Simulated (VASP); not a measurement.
# Si3P2Au3 in VASP: notebook

The runs below take Si3P2Au3 through single point, with PBE.

Everything below comes from runs of VASP 6.6.1. Logs are shortened: lines on timing, memory, paths and dates and some standing lists are left out, and cuts for length are marked.

### Step 1. The cell of the first run

The cell holds a disordered packing, 16 atoms: a = 6.597 Å, b = 6.450 Å, c = 6.270 Å, α = 89.24°, β = 90.72°, γ = 88.74°.

### Step 2. Single point, PBE

INCAR reads:

```
SYSTEM = Si3P2Au3
  ALGO = Normal
  EDIFF = 1E-6
  ENCUT = 400
  GGA = PE
  GGA_COMPAT = .FALSE.
  ISIF = 2
  ISMEAR = -1
  ISYM = 0
  LASPH = .TRUE.
  LCHARG = .FALSE.
  LREAL = .FALSE.
  LWAVE = .FALSE.
  NBANDS = 69
  NELM = 120
  PREC = Accurate
  SIGMA = 0.1689
```

KPOINTS reads:

```
Automatic mesh
0
Gamma
  1 1 1
  0.25 0.25 0.25
```

POSCAR reads:

```
Si3P2Au3
1.0
    6.5961230000      0.0721060000     -0.0405740000
    0.0721060000      6.4495460000      0.0426070000
   -0.0405740000      0.0426070000      6.2700080000
Si Au P
6 6 4
Direct
    0.9298680967     -0.1100472507      0.1861604086
    0.2204138187      0.2411020171      0.3609099760
    0.0853226346      0.5695158342      0.9183738712
   -0.1680009371      0.9843926601      0.8073587006
    0.8511829192      0.4596070203      0.6391199851
    0.1414508765      0.1280798222      0.9184133626
    0.2441526577      0.9041195989      0.5247303394
    0.5308146564      0.0180558850      0.1815621235
    0.7599016504      0.1001807096      0.4845315748
    0.5459324201      0.5819283416      0.2850327210
    0.7348408619      0.2885963991      1.0484852980
    1.0477444920      0.5928957564      0.3266102173
    0.3639438544      0.3883556005      0.0226055518
    0.5614956765      0.6836053334      0.6341152600
    0.3188009870      0.3848187889      0.6919767977
    0.3254197501      0.8075908900     -0.0930436523
```

Potentials or basis: VASP PAW PBE potentials, release 64 (Si, Au, P).

The run is started by

```bash
cat potpaw_PBE.64/Si/POTCAR potpaw_PBE.64/Au/POTCAR potpaw_PBE.64/P/POTCAR > POTCAR
mpirun -np 1 vasp_std > vasp.out
```

OUTCAR:

```text
SYSTEM = Si3P2Au3
   EDIFF = 1E-6
   ENCUT = 400
   GGA = PE
   ISIF = 2
   ISMEAR = -1
   ISYM = 0
   LASPH = .TRUE.
   LREAL = .FALSE.
   NELM = 120
   PREC = Accurate

 ion  position               nearest neighbor table
   1  0.930  0.890  0.186-  12 2.22   4 2.52   9 2.58   6 2.69   8 2.74   3 2.86   7 2.95  11 2.96
                            10 3.31
   2  0.220  0.241  0.361-  15 2.37   7 2.39  13 2.52  12 2.52   8 2.74   6 2.92  10 3.14   9 3.29

   3  0.085  0.570  0.918-  16 2.23  13 2.24  15 2.41   5 2.44  12 2.58   1 2.86   6 2.86  11 3.08

   4  0.832  0.984  0.807-   9 2.19   6 2.36   1 2.52  11 2.57  14 2.88   8 3.10   7 3.30
   5  0.851  0.460  0.639-  14 2.37   3 2.44  12 2.52   9 2.60  11 2.90  10 3.06
   6  0.141  0.128  0.918-  13 2.35   4 2.36  16 2.38  15 2.49   1 2.69   3 2.86   2 2.92   7 2.96
                            11 2.98   8 3.10
   7  0.244  0.904  0.525-   2 2.39  16 2.52  14 2.59  12 2.72   1 2.95   6 2.96   8 2.98  10 3.24
                             4 3.30   9 3.41
   8  0.531  0.018  0.182-  11 2.38   9 2.48  16 2.59   2 2.74   1 2.74  13 2.78  10 2.88   7 2.98
                             6 3.10   4 3.10
   9  0.760  0.100  0.485-   4 2.19   8 2.48   1 2.58   5 2.60  11 2.98  14 3.15   2 3.29   7 3.41
                            10 3.59
  10  0.546  0.582  0.285-  14 2.30  13 2.40  11 2.71   8 2.88   5 3.06  16 3.10   2 3.14  15 3.24
                             7 3.24  12 3.30   1 3.31  12 3.32   9 3.59
  11  0.735  0.289  0.048-   8 2.38  13 2.52   4 2.57  10 2.71   5 2.90   1 2.96   9 2.98   6 2.98
                             3 3.08  12 3.37
  12  0.048  0.593  0.327-   1 2.22   5 2.52   2 2.52   3 2.58   7 2.72  13 3.13  15 3.16  10 3.30
                            10 3.32  11 3.37
  13  0.364  0.388  0.023-  15 2.09   3 2.24   6 2.35  10 2.40   2 2.52  11 2.52   8 2.78  16 2.80
                            12 3.13
  14  0.561  0.684  0.634-  10 2.30   5 2.37  16 2.46  15 2.56   7 2.59   4 2.88   9 3.15
  15  0.319  0.385  0.692-  13 2.09   2 2.37   3 2.41   6 2.49  14 2.56  12 3.16  10 3.24
  16  0.325  0.808  0.907-   3 2.23   6 2.38  14 2.46   7 2.52   8 2.59  13 2.80  10 3.10

IMPORTANT INFORMATION: All symmetrisations will be switched off!
NOSYMM: (Re-)initialisation of all symmetry stuff for point group C_1.

----------------------------------------------------------------------------------------

                                     Primitive cell

  volume of cell :     266.6832

  direct lattice vectors                    reciprocal lattice vectors
     6.596123000  0.072106000 -0.040574000     0.151628917 -0.001701772  0.000992774
     0.072106000  6.449546000  0.042607000    -0.001701772  0.155075733 -0.001064809
    -0.040574000  0.042607000  6.270008000     0.000992774 -0.001064809  0.159503090

  length of vectors
     6.596641885  6.450089785  6.270284039     0.151641716  0.155088726  0.159509733

  position of ions in fractional coordinates (direct lattice)
     0.929868097  0.889952749  0.186160409
     0.220413819  0.241102017  0.360909976
     0.085322635  0.569515834  0.918373871
     0.831999063  0.984392660  0.807358701
     0.851182919  0.459607020  0.639119985
     0.141450877  0.128079822  0.918413363
[... 8 lines left out ...]
     0.318800987  0.384818789  0.691976798
     0.325419750  0.807590890  0.906956348

  ion indices of the primitive-cell ions
   primitive index   ion index
                 1           1
                 2           2
                 3           3
                 4           4
                 5           5
                 6           6
[... 8 lines left out ...]
                15          15
                16          16

----------------------------------------------------------------------------------------

 KPOINTS: Automatic mesh

Automatic generation of k-mesh.
 Grid dimensions read from file:
 generate k-points for:    1    1    1

 Generating k-lattice:

  Cartesian coordinates                     Fractional coordinates (reciprocal lattice)
     0.151628917 -0.001701772  0.000992774     1.000000000  0.000000000 -0.000000000
    -0.001701772  0.155075733 -0.001064809     0.000000000  1.000000000  0.000000000
     0.000992774 -0.001064809  0.159503090     0.000000000 -0.000000000  1.000000000

  Length of vectors
     0.151641716  0.155088726  0.159509733

  Shift w.r.t. Gamma in fractional coordinates (k-lattice)
     0.250000000  0.250000000  0.250000000

 Subroutine IBZKPT returns following result:
 ===========================================

 Found      1 irreducible k-points:

 Following reciprocal coordinates:
            Coordinates               Weight
  0.250000  0.250000  0.250000      2.000000
   k-points           NKPTS =      1   k-points in BZ     NKDIM =      1   number of bands    NBANDS=     69
   number of dos      NEDOS =    301   number of ions     NIONS =     16
   total plane-waves  NPLWV =  84672
   dimension x,y,z NGX =    48 NGY =   42 NGZ =   42
   dimension x,y,z NGXF=    96 NGYF=   84 NGZF=   84
   ions per type =               6   6   4
   NGX,Y,Z   is equivalent  to a cutoff of  12.10, 10.83, 11.14 a.u.
   NGXF,Y,Z  is equivalent  to a cutoff of  24.19, 21.65, 22.27 a.u.
 SYSTEM =  Si3P2Au3
   PREC   = accura    normal or accurate (medium, high low for compatibility)
   ISTART =      0    job   : 0-new  1-cont  2-samecut
   ICHARG =      2    charge: 1-file 2-atom 10-const
   ISPIN  =      1    spin polarized calculation?
   LNONCOLLINEAR =      F non collinear calculations
   LSORBIT =      F    spin-orbit coupling
   LASPH  =      T    aspherical Exc in radial PAW
   ENCUT  =  400.0 eV  29.40 Ry    5.42 a.u.  10.76 10.52 10.23*2*pi/ulx,y,z
   NELM   =    120;   NELMIN=  2; NELMDL= -5     # of ELM steps
   EDIFF  = 0.1E-05   stopping-criterion for ELM
   LREAL  =      F    real-space projection
   EDIFFG = 0.1E-04   stopping-criterion for IOM
   NSW    =      0    number of steps for IOM
   IBRION =     -1    ionic relax: 0-MD 1-quasi-New 2-CG
   NFREE  =      0    steps in history (QN), initial steepest desc. (CG)
   ISIF   =      2    stress and relaxation
   ISYM   =      0    0-nonsym 1-usesym 2-fastsym
   POTIM  = 0.5000    time-step for ionic-motion
   TEBEG  =    0.0;   TEEND  =   0.0 temperature during run
   PSTRESS=    0.0 pullay stress
   NELECT =     110.0000    total number of electrons
   NUPDOWN=      -1.0000    fix difference up-down
   EMIN   =  10.00;   EMAX   =-10.00  energy-range for DOS
   EFERMI =   0.00;   METHOD = LEGACY
   ISMEAR =    -1;   SIGMA  =   0.17  broadening in eV -4-tet -1-fermi 0-gaus
   EFERMI_NEDOS =   21; number of points for ismear=-14 and -15
   IALGO  =     38    algorithm
   IMIX   =      4    mixing-type and parameters
     AMIX     =   0.40;   BMIX     =  1.00
     AMIX_MAG =   1.60;   BMIX_MAG =  1.00
  volume/ion in A,a.u.               =      16.67       112.48
  Fermi-wavevector in a.u.,A,eV,Ry     =   1.218635  2.302887 20.205638  1.485072
  Thomas-Fermi vector in A             =   2.353915
   LORBIT       =      0    0 simple, 1 ext, 2 COOP (PROOUT), +10 PAW based schemes
   GGA     = PE    functional components
   LHFCALC =     F    Hartree Fock is set to
   AEXX    =    0.0000 exact exchange contribution
   IVDW    =     0    specifies the selected vdW correction
   LEPSILON=     F    determine dielectric tensor
   LRPA    =     F    only Hartree local field effects (RPA)
 non-spin polarized calculation
  energy-cutoff  :      400.00
  volume of cell :      266.68
 maximum number of plane-waves:      4843
 NGX is ok and might be reduce to    42
   NGX = 21   NGY = 21   NGZ = 21

 number of electron     110.0000009 magnetization

 Free energy of the ion-electron system (eV)
  ---------------------------------------------------
  ext. energy  EPLUGINS =         0.00000000
  ---------------------------------------------------
  free energy    TOTEN  =       -67.06939241 eV

  energy without entropy =      -66.73890170  energy(sigma->0) =      -66.90414706

 E-fermi :   8.9069     XC(G=0): -11.3158

 val. band max:        8.5978768489   @ k =   0.2500   0.2500   0.2500
 cond. band min:       9.2491518548   @ k =   0.2500   0.2500   0.2500
 fundamental gap:      0.6512750059
 Fermi energy:         8.9068722463

 k-point     1 :       0.2500    0.2500    0.2500
  band No.  band energies     occupation
      1      -6.2173      2.00000
      2      -3.9408      2.00000
      3      -3.0520      2.00000
      4      -2.3821      2.00000
      5      -1.5730      2.00000
      6      -0.7204      2.00000
[... 59 lines left out ...]
     66      12.2311      0.00000
     67      12.5357      0.00000
 [bands above 67 left out]

------------------------ aborting loop because EDIFF is reached ----------------------------------------

  FORCE on cell =-STRESS in cart. coord.  units (eV):
  Direction    XX          YY          ZZ          XY          YZ          ZX
  --------------------------------------------------------------------------------------
  -------------------------------------------------------------------------------------
  Total       18.1858124     26.6077874     27.5585807     -1.1592615    -10.6608850      0.8823478
  in kB      109.2565744    159.8540466    165.5662150     -6.9646016    -64.0483775      5.3009622
  external PRESSURE =     144.8922787 kB  Pullay stress =       0.0000000 kB

 VOLUME and BASIS-vectors are now :
 -----------------------------------------------------------------------------
  energy-cutoff  :      400.00
  volume of cell :      266.68
      direct lattice vectors                 reciprocal lattice vectors
     6.596123000  0.072106000 -0.040574000     0.151628917 -0.001701772  0.000992774
     0.072106000  6.449546000  0.042607000    -0.001701772  0.155075733 -0.001064809
    -0.040574000  0.042607000  6.270008000     0.000992774 -0.001064809  0.159503090

 POSITION                                       TOTAL-FORCE (eV/Angst)
 -----------------------------------------------------------------------------------
      6.19014      5.81477      1.16742        -0.684046      1.703758     -0.829515
      1.45662      1.58627      2.26424         0.455327      0.201961     -0.119889
      0.56660      3.71840      5.77901        -1.698787      0.027046     -0.151695
      5.52619      6.44328      5.07033         0.088941     -1.046717      2.286432
      5.62172      3.05286      3.99233        -0.447912     -0.065124      0.551952
      0.90500      0.87539      5.75818        -0.407130     -0.491588     -0.719186
[... 8 lines left out ...]
      2.10252      2.53438      4.34216        -0.225033     -0.412932     -1.891601
      2.16794      5.27070      5.70783         1.131125      0.635677     -0.502171
 -----------------------------------------------------------------------------------
    total drift:                                0.000358      0.000067      0.000012

  FREE ENERGIE OF THE ION-ELECTRON SYSTEM (eV)
  ---------------------------------------------------
  free  energy   TOTEN  =       -67.0693924111 eV

  energy  without entropy=      -66.7389017014  energy(sigma->0) =      -66.90414706
```

Run time: 33 s. Hardware: 1 thread of Intel Xeon Platinum 8488C (Sapphire Rapids), shared host; peak memory 0.26 GiB.

What came out:

| Property | Result |
| --- | --- |
| Free energy | -67.0694 eV |
| Pressure | 14.5 GPa |
| Largest force | 5.644 eV/Å |

Forces in eV/Å, atoms in the order of the input:
```
Si  -0.684  1.704 -0.830
Si   0.455  0.202 -0.120
Si  -1.699  0.027 -0.152
Si   0.089 -1.047  2.286
Si  -0.448 -0.065  0.552
Si  -0.407 -0.492 -0.719
Au   0.093  0.239 -0.031
Au  -4.062 -3.902 -0.355
Au   1.149  2.117 -0.123
Au  -0.004  0.886 -0.624
Au   3.165  3.228 -2.238
Au  -0.377 -2.495  0.447
P    1.395 -0.692  2.021
P    0.428  0.068  2.278
P   -0.225 -0.413 -1.892
P    1.131  0.636 -0.502
```

Stress tensor (GPa, compression positive):
```
10.93 -0.70  0.53
-0.70 15.99 -6.40
 0.53 -6.40 16.56
```

Caveat: the k points lie up to 1.00 Å⁻¹ apart; the atoms stand as in a frame of molecular dynamics; spin-orbit coupling is left out, which moves the levels of the heavy elements.

### Step 3. Single point, PBE

INCAR reads:

```
  PREC = Accurate
  ENCUT = 400
  EDIFF = 1E-6
  ISMEAR = -1
  SIGMA = 0.1215
  LREAL = False
  LASPH = True
  NELM = 120
  ALGO = Normal
  ISIF = 2
  LWAVE = False
  LCHARG = False
  GGA = PE
  NBANDS = 69
  ISYM = 0
  GGA_COMPAT = False
```

KPOINTS is that of step 2.

POSCAR reads:

```
Si3P2Au3
1.0
    6.5961230000      0.0721060000     -0.0405740000
    0.0721060000      6.4495460000      0.0426070000
   -0.0405740000      0.0426070000      6.2700080000
Si Au P
6 6 4
Direct
    0.8840157958      0.9380449789      0.1841226956
    0.2122795235      0.2260591396      0.3214390361
    0.0985607887      0.5680663110      0.8938994024
    0.7628385944      0.9212831275      0.8138768408
    0.8715345319      0.4510434116      0.6040298570
    0.0764981692      0.0525504069      0.8131939898
    0.3191199799      0.8825221777      0.5304328721
    0.4705003465      0.0272374331      0.1460329199
    0.7281183751      0.1381643664      0.4830394006
    0.5803485024      0.6028249413      0.3447133557
    0.8393577944      0.2907900339      0.0371902894
    0.0733911578      0.5756879646      0.3149963183
    0.4116497671      0.4040027312      0.0323980341
    0.5984052438      0.6201404901      0.7581565077
    0.3019169558      0.3340641347      0.7203974075
    0.3070139960      0.8175719477      0.9289920360
```

Potentials or basis: VASP PAW PBE potentials, release 64 (Si, Au, P).

The run is started by

```bash
cat potpaw_PBE.64/Si/POTCAR potpaw_PBE.64/Au/POTCAR potpaw_PBE.64/P/POTCAR > POTCAR
mpirun -np 1 vasp_std > vasp.out
```

Run time: 38 s. Hardware: 1 thread of Intel Xeon Platinum 8488C (Sapphire Rapids), shared host; peak memory 0.26 GiB.

The run converged. Its results:

- Free energy: -68.6752 eV
- Pressure: 9.7 GPa
- Largest force: 2.216 eV/Å

Forces on the atoms (eV/Å):
```
Si   0.545 -1.323  0.139
Si  -0.162 -0.149  0.730
Si  -1.679 -1.122  0.458
Si  -0.560 -0.452  0.266
Si   0.085  0.680  0.398
Si   0.807  1.615 -0.384
Au  -0.470  0.261  0.259
Au   1.504  0.292  0.657
Au  -0.328 -0.733  0.427
Au   0.284 -0.341 -0.002
Au  -0.038  1.204  0.146
Au  -0.604  1.215 -0.488
P    1.204 -0.056  0.501
P   -1.427 -0.100 -0.547
P    0.030 -0.576 -0.540
P    0.809 -0.415 -2.021
```

Stress tensor (GPa, compression positive):
```
 9.19  1.47 -3.43
 1.47 10.39 -4.42
-3.43 -4.42  9.39
```

Levels at points of the mesh, in eV from the Fermi level:
| k point | band 53 | band 54 | band 55 | band 56 | band 57 | band 58 |
| --- | --- | --- | --- | --- | --- | --- |
| (0.25, 0.25, 0.25) | -0.85 | -0.66 | -0.41 | 0.40 | 0.84 | 1.02 |

Caveat: the k points lie up to 1.00 Å⁻¹ apart; the atoms stand as in a frame of molecular dynamics; spin-orbit coupling is left out, which moves the levels of the heavy elements.

### Step 4. Single point, PBE

INCAR reads:

```
SYSTEM = Si3P2Au3
  PREC = Accurate
  ENCUT = 400
  EDIFF = 1E-6
  ISMEAR = -1
  SIGMA = 0.1215
  LREAL = .FALSE.
  LASPH = .TRUE.
  NELM = 120
  ALGO = Normal
  ISIF = 2
  LWAVE = .FALSE.
  LCHARG = .TRUE.
  GGA = PE
  LELF = .TRUE.
  LVHAR = .TRUE.
  ISYM = 0
  NBANDS = 69
  GGA_COMPAT = .FALSE.
```

KPOINTS is that of step 3.

POSCAR reads:

```
Si3P2Au3
1.0
    6.5961230000      0.0721060000     -0.0405740000
    0.0721060000      6.4495460000      0.0426070000
   -0.0405740000      0.0426070000      6.2700080000
Si Au P
6 6 4
Direct
    0.9598641389      0.9001924364      0.2092029274
    0.2517723618      0.2039088731      0.3253935986
    0.1666298281      0.6340959010      0.9185182722
    0.7672034265      0.8776291595      0.8892762762
    0.8840929111      0.4934562602      0.5391073656
   -0.0325557577      0.1899975473      0.7217721026
    0.3227020788      0.8965133580      0.5177107540
    0.4864357518      0.0157026759      0.1419704090
    0.7483407011      0.1151425855      0.4589091905
    0.5924542184      0.6351677427      0.3151107057
    0.7981141519      0.3063277213      0.0143979048
    0.1278736670      0.5871058124      0.3011851865
    0.4589588542      0.4562240904     -0.0164748663
    0.5977597085      0.6403997943      0.7362406856
    0.2795414097      0.3235109314      0.7029772981
    0.2226422205      0.9757396379      0.8417743880
```

The run is started by

```bash
cat potpaw_PBE.64/Si/POTCAR potpaw_PBE.64/Au/POTCAR potpaw_PBE.64/P/POTCAR > POTCAR
mpirun -np 1 vasp_std > vasp.out
```

It took 39 s on 1 thread of Intel Xeon Platinum 8488C (Sapphire Rapids), shared host; peak memory 0.26 GiB.

Results (log left out):

```
Free energy   : -68.5706 eV
Pressure      : 15.0 GPa
Largest force : 2.684 eV/Å
```

Forces in eV/Å, atoms in the order of the input:
```
Si  -0.403  1.679 -0.355
Si  -1.470  2.075  0.365
Si  -0.985 -0.314 -0.435
Si   1.067  1.670  0.223
Si  -1.747  1.496  0.778
Si   0.869 -1.349  2.151
Au   1.827 -1.066  0.213
Au   0.832 -0.345 -1.717
Au  -1.175 -1.109 -1.093
Au   0.449 -1.056 -0.510
Au   0.171  0.331  1.222
Au   0.702 -1.646 -0.943
P    0.238 -0.347 -0.023
P   -0.966 -0.978 -1.665
P    1.426  0.526 -0.461
P   -0.837  0.433  2.249
```

Stress tensor (GPa, compression positive):
```
12.95 -0.09 -6.87
-0.09 13.89 -3.14
-6.87 -3.14 18.07
```

Levels at points of the mesh, in eV from the Fermi level:
| k point | band 52 | band 53 | band 54 | band 55 | band 56 | band 57 | band 58 | band 59 |
| --- | --- | --- | --- | --- | --- | --- | --- | --- |
| (0.25, 0.25, 0.25) | -1.53 | -0.90 | -0.64 | -0.34 | 0.35 | 0.59 | 0.96 | 1.22 |

Caveat: the k points lie up to 1.00 Å⁻¹ apart; the atoms stand as in a frame of molecular dynamics; spin-orbit coupling is left out, which moves the levels of the heavy elements.

[end of part 1 of 2]
